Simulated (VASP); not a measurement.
All values below come from PBE GGA, VASP's PBE PAW potentials (set 64) (plane waves; VASP).

A VASP calculation is set up with these files.

KPOINTS:
```
Automatic mesh
0
Gamma
11 11 6
0 0 0
```

**POSCAR**
```
Tb
1
    1.8000000000    -3.1176910000     0.0000000000
    1.8000000000     3.1176910000     0.0000000000
    0.0000000000     0.0000000000     5.6900000000
Tb
2
Direct
  0.3333330000   0.6666670000   0.2500000000
  0.6666670000   0.3333330000   0.7500000000
```

INCAR:
```
! general
SYSTEM   =  Tb
PREC     =  Accurate
ENCUT    =  400
LREAL    =  .False.
LASPH    =  .True.
NELECT   =  17.9

! electronic loop
EDIFF    =  1E-6
NELM     =  100
ALGO     =  Normal
LMAXMIX  =  6

! smearing
ISMEAR   =  0
SIGMA    =  0.05

! functional
GGA      =  PE

! ions
ISIF     =  2

! output
LWAVE    =  .False.
LCHARG   =  .False.
```

POTCAR, in this order: Tb_3 (PBE.64 set). Program: vasp_std.

What VASP printed:

### OUTCAR
```
 ion  position               nearest neighbor table
   1  0.333  0.667  0.250-   2 3.52   2 3.52   2 3.52   2 3.52   2 3.52   2 3.52
   2  0.667  0.333  0.750-   1 3.52   1 3.52   1 3.52   1 3.52   1 3.52   1 3.52
  LATTYP: Found a hexagonal cell.
 ALAT       =     3.5999996072
 C/A-ratio  =     1.5805557280
 Subroutine PRICEL returns:
 Original cell was already a primitive cell.
 Subroutine GETGRP returns: Found 24 space group operations
The static configuration has the point symmetry D_3d.
 The point group associated with its full space group is D_6h.
The dynamic configuration has the point symmetry D_3d.
 Subroutine INISYM returns: Found 24 space group operations
 Subroutine IBZKPT returns following result:
 Found     64 irreducible k-points:

 Following reciprocal coordinates:
            Coordinates               Weight
  0.000000  0.000000  0.000000      1.000000
  0.090909 -0.000000  0.000000      6.000000
  0.181818  0.000000  0.000000      6.000000
  0.272727 -0.000000  0.000000      6.000000
  0.363636 -0.000000  0.000000      6.000000
  0.454545  0.000000  0.000000      6.000000
  0.090909  0.090909  0.000000      6.000000
  0.181818  0.090909  0.000000     12.000000
  0.272727  0.090909  0.000000     12.000000
  0.363636  0.090909  0.000000     12.000000
  0.454545  0.090909  0.000000      6.000000
  0.181818  0.181818  0.000000      6.000000
  0.272727  0.181818  0.000000     12.000000
  0.363636  0.181818  0.000000     12.000000
  0.272727  0.272727  0.000000      6.000000
  0.363636  0.272727  0.000000      6.000000
  0.000000  0.000000  0.166667      2.000000
  0.090909 -0.000000  0.166667     12.000000
  0.181818  0.000000  0.166667     12.000000
  0.272727 -0.000000  0.166667     12.000000
  0.363636 -0.000000  0.166667     12.000000
  0.454545  0.000000  0.166667     12.000000
...
```

OSZICAR:
```
       N       E                     dE             d eps       ncg     rms          rms(c)
DAV:   1     0.366625956583E+02    0.36663E+02   -0.72727E+03  1664   0.951E+02
DAV:   2    -0.766232669983E+01   -0.44325E+02   -0.43208E+02  1809   0.229E+02
DAV:   3    -0.940768373522E+01   -0.17454E+01   -0.15558E+01  2276   0.278E+01
DAV:   4    -0.944516666728E+01   -0.37483E-01   -0.37149E-01  1873   0.412E+00
DAV:   5    -0.944628810318E+01   -0.11214E-02   -0.11209E-02  2440   0.551E-01    0.230E+01
DAV:   6    -0.943993299970E+01    0.63551E-02   -0.30855E-02  1952   0.143E+00    0.137E+01
DAV:   7    -0.944777233412E+01   -0.78393E-02   -0.39908E-02  1970   0.169E+00    0.231E-01
DAV:   8    -0.944745938100E+01    0.31295E-03   -0.20840E-03  1934   0.370E-01    0.675E-02
DAV:   9    -0.944745940809E+01   -0.27097E-07   -0.24664E-04  1999   0.123E-01    0.305E-02
DAV:  10    -0.944745320092E+01    0.62072E-05   -0.31082E-05  1904   0.418E-02    0.366E-02
DAV:  11    -0.944745436555E+01   -0.11646E-05   -0.36445E-06  1844   0.145E-02    0.104E-03
DAV:  12    -0.944745460890E+01   -0.24335E-06   -0.26336E-07  1012   0.455E-03
   1 F= -.94474546E+01 E0= -.94460076E+01  d E =-.289407E-02
```

File OUTCAR:
```
------------------------ aborting loop because EDIFF is reached ----------------------------------------
  FORCE on cell =-STRESS in cart. coord.  units (eV):
  Direction    XX          YY          ZZ          XY          YZ          ZX
  --------------------------------------------------------------------------------------
  Total       -0.1624938     -0.1624937     -0.5478093      0.0000000      0.0000000      0.0000000
  in kB       -4.0766130     -4.0766118    -13.7433355      0.0000000      0.0000000      0.0000000
  external PRESSURE =      -7.2988534 kB  Pullay stress =       0.0000000 kB
  volume of cell :       63.86
      direct lattice vectors                 reciprocal lattice vectors
     1.800000000 -3.117691000  0.000000000     0.277777778 -0.160375098  0.000000000
     1.800000000  3.117691000  0.000000000     0.277777778  0.160375098  0.000000000
     0.000000000  0.000000000  5.690000000     0.000000000  0.000000000  0.175746924
 POSITION                                       TOTAL-FORCE (eV/Angst)
 -----------------------------------------------------------------------------------
      1.80000      1.03923      1.42250         0.000000     -0.000000      0.000000
      1.80000     -1.03923      4.26750        -0.000000      0.000000      0.000000
 -----------------------------------------------------------------------------------
    total drift:                                0.000003      0.000109     -0.000011
  FREE ENERGIE OF THE ION-ELECTRON SYSTEM (eV)
  ---------------------------------------------------
  free  energy   TOTEN  =        -9.4474546089 eV

  energy  without entropy=       -9.4445605346  energy(sigma->0) =       -9.44600757
```
(Selected blocks of OUTCAR.)

OUTCAR:
```
 val. band max:        3.2709789157   @ k =   0.4545   0.0000   0.5000

 cond. band min:       3.3071982088   @ k =   0.4545   0.0000   0.3333


 Fermi energy:         3.2893343675

 k-point     1 :       0.0000    0.0000    0.0000
  band No.  band energies     occupation
      1     -19.6924      2.00000
      2     -19.0689      2.00000
      3     -19.0689      2.00000
      4     -18.9550      2.00000
      5     -18.9550      2.00000
      6     -18.9125      2.00000
      7      -1.6488      2.00000
      8       1.1330      2.00000
      9       4.6620      0.00000
     10       5.0426      0.00000
     11       5.0426      0.00000
     12       5.3216      0.00000
     13       5.7284      0.00000

 k-point     2 :       0.0909   -0.0000    0.0000
  band No.  band energies     occupation
      1     -19.6732      2.00000
      2     -19.1098      2.00000
      3     -19.0826      2.00000
      4     -18.9982      2.00000
      5     -18.9604      2.00000
      6     -18.9213      2.00000
      7      -1.4483      2.00000
      8       1.3270      2.00000
      9       4.3960      0.00000
     10       4.5860      0.00000
     11       5.2339      0.00000
     12       5.4914      0.00000
     13       5.6719      0.00000

 k-point     3 :       0.1818    0.0000    0.0000
  band No.  band energies     occupation
      1     -19.6187      2.00000
      2     -19.2194      2.00000
      3     -19.1178      2.00000
      4     -19.1102      2.00000
      5     -18.9759      2.00000
      6     -18.9479      2.00000
      7      -0.8852      2.00000
      8       1.8218      2.00000
      9       3.7745      0.00000
     10       3.9608      0.00000
     11       5.0247      0.00000
     12       5.5954      0.00000
     13       5.6736      0.00000

 k-point     4 :       0.2727   -0.0000    0.0000
  band No.  band energies     occupation
      1     -19.5380      2.00000
      2     -19.3628      2.00000
      3     -19.2491      2.00000
...
```

The 4f electrons are frozen in the core of the lanthanide potential, so the 4f levels and their magnetism are missing. Tb is a metal: the printed "val. band max" and "cond. band min" only bracket the Fermi energy on this k-mesh and are no band gap. The cell is charged, with a uniform compensating background.

The crystal is elemental Tb in the hcp structure. The cell was not relaxed at this level. The run is one of a series of settings (ISMEAR = 0, NELECT = 17.9, SIGMA = 0.05 against the base run), some of them coarse on purpose.
